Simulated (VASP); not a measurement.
**ScCuO$_{2}$ (strained delafossite (3R)): one PBE single-point calculation in two programs**

```xyz
4
Lattice="1.5919 0.9191 5.6201 -1.5919 0.9191 5.6201 0.0000 -1.8381 5.6201" Properties=species:S:1:pos:R:3 pbc="T T T"
Cu    0.0000    0.0000    0.0000
Sc    0.0000    0.0000    8.4302
O     0.0000    0.0000    1.8024
O     0.0000    0.0000   15.0579
```

Datasets and cutoffs are each program's own. VASP's cell holds 34 valence electrons and the unnamed code's 42. The unnamed code's stress includes a Pulay correction; VASP's doesn't.

Cutoffs: 520 eV in VASP, 420 eV in the unnamed code. k meshes: 10×10×10 and 10×10×10.

|  | VASP | unnamed code |
| --- | --- | --- |
| gap between bands v and c | 2.24 eV | 2.22 eV |
| least direct gap | 2.24 eV | 2.22 eV |
| pressure | 9.7 GPa | 8.6 GPa |
| largest force | 0.12 eV/Å | 0.11 eV/Å |

Band v is the last that the valence electrons fill when counted band by band, and c is the next. Levels in eV from the top of v, the unnamed code:

| point | v−1 | v | c | c+1 |
| --- | --- | --- | --- | --- |
| Γ | -0.97 | -0.97 | 2.67 | 3.48 |
| T | -0.27 | -0.27 | 3.45 | 3.45 |
| H_2 | -0.62 | -0.06 | 3.25 | 4.09 |
| H_0 | -0.62 | -0.06 | 3.25 | 4.09 |
| L | -0.53 | 0.00 | 2.22 | 3.79 |
| S_0 | -0.61 | -0.05 | 3.21 | 4.14 |
| S_2 | -0.61 | -0.05 | 3.21 | 4.14 |
| F | -0.80 | -0.14 | 3.18 | 3.49 |

VASP:

```json
{"point": "Γ", "v−1": "-0.98", "v": "-0.98", "c": "2.68", "c+1": "3.50"}
{"point": "T", "v−1": "-0.26", "v": "-0.26", "c": "3.46", "c+1": "3.46"}
{"point": "H_2", "v−1": "-0.62", "v": "-0.06", "c": "3.26", "c+1": "4.12"}
{"point": "H_0", "v−1": "-0.62", "v": "-0.06", "c": "3.26", "c+1": "4.12"}
{"point": "L", "v−1": "-0.53", "v": "0.00", "c": "2.24", "c+1": "3.81"}
{"point": "S_0", "v−1": "-0.60", "v": "-0.05", "c": "3.23", "c+1": "4.16"}
{"point": "S_2", "v−1": "-0.60", "v": "-0.05", "c": "3.23", "c+1": "4.16"}
{"point": "F", "v−1": "-0.80", "v": "-0.14", "c": "3.19", "c+1": "3.53"}
```

Forces (eV/Å), VASP:

| atom | Fx | Fy | Fz |
| --- | --- | --- | --- |
| Cu | 0.000 | 0.000 | 0.000 |
| Sc | 0.000 | 0.000 | 0.000 |
| O | 0.000 | 0.000 | 0.118 |
| O | 0.000 | 0.000 | -0.118 |

unnamed code:

```
atom     Fx     Fy      Fz
  Cu  0.000  0.000   0.000
  Sc  0.000  0.000   0.000
   O  0.000  0.000   0.107
   O  0.000  0.000  -0.107
```

Run time: the PBE single point behind this (4 atoms in its input) took 7.1 min of wall time on one MPI rank of Intel Xeon Platinum 8488C. The command was `mpirun -np 1 vasp_std`. The host was shared with other jobs.
